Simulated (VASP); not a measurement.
A VASP calculation is set up with these files.

INCAR:
```
ALGO  =  Normal
EDIFF  =  1E-7
ENCUT  =  480
GGA  =  PE
ISIF  =  2
ISMEAR  =  1
LASPH  =  T
LCHARG  =  F
LREAL  =  F
LWAVE  =  F
NELM  =  100
PREC  =  Accurate
SIGMA  =  0.1
SYSTEM  =  Ca
```

POSCAR:
```
Ca
1.0
  0.0000000000   2.7764463326   2.7764463326
  2.7626331668   0.0138131658   2.7626331668
  2.7626331668   2.7626331668   0.0138131658
Ca
1
Cartesian
  0.0000000000   0.0000000000   0.0000000000
```

**KPOINTS**
```
Automatic mesh
0
Gamma
10 10 10
0 0 0
```

POTCAR, in this order: Ca_sv (PBE.64 set). Program: vasp_std.

Q: Translate this PBE calculation to the unnamed code.

A: One equivalent input (not run):
Unnamed-code input:
```yaml
crystal:
  lattice:
    - [0.0000000, 2.7764463, 2.7764463]
    - [2.7626332, 0.0138132, 2.7626332]
    - [2.7626332, 2.7626332, 0.0138132]
  atoms:
    - { symbol: Ca, position: [0.0000000, 0.0000000, 0.0000000] }
kpoints:
  mp_grid: { grid: [10, 10, 10] }
hamiltonian:
  xc: pbe
  pseudopotentials: { kind: paw }
scf:
  occupations: { method: methfessel_paxton, width: 0.1 }
  max_iter: 100
output: { forces: true, stress: true, eigenvalues: true }
```
Limits of the translation: each code has its own PAW files, so the cut-off isn't converted (ENCUT is set for VASP's; basis.ecutwfc is left out, and the unnamed code then takes the one that its files recommend); the unnamed code stops its SCF on the density residual and VASP on the energy change (EDIFF).

The compound is Ca in the fcc structure. This cell was strained or had an atom moved on purpose.
